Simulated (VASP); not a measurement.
Given:

```yaml
crystal:
  lattice:
    - [0.00000, 3.10033, 3.10033]
    - [3.10033, 0.00000, 3.10033]
    - [3.10033, 3.10033, 0.00000]
  atoms:
    - { symbol: Sb, position: [0.25000, 0.25000, 0.25000] }
    - { symbol: Mn, position: [0.00000, 0.00000, 0.00000], spin: 4.0 }
```

Level of theory: PBE GGA + U (Dudarev), VASP's PBE PAW potentials (set 64) (plane waves; VASP 6.6.1). Settings: 400 eV cut-off, 9×9×9 Γ-centred mesh, first-order Methfessel-Paxton smearing of 0.10 eV, potentials Sb Mn_pv, U − J: Mn 2.00 eV.

The moments were started parallel, and other spin orders were not tried in this run.

Task: Give the stress tensor in GPa (positive for a compressed cell).

Result: 
```
1.37  0.00  0.00
0.00  1.37  0.00
0.00  0.00  1.37
```
The pressure is its mean diagonal, 1.37 GPa.

The structure was generated: MnSb was put into the zincblende type (F-43m), which need not be its known phase. The cell was not relaxed at this level. The run is one of a series of settings (LDAU = .TRUE., LDAUJ = 0 0, LDAUL = -1 2, LDAUTYPE = 2, LDAUU = 0 2.0 against the base run), some of them coarse on purpose.
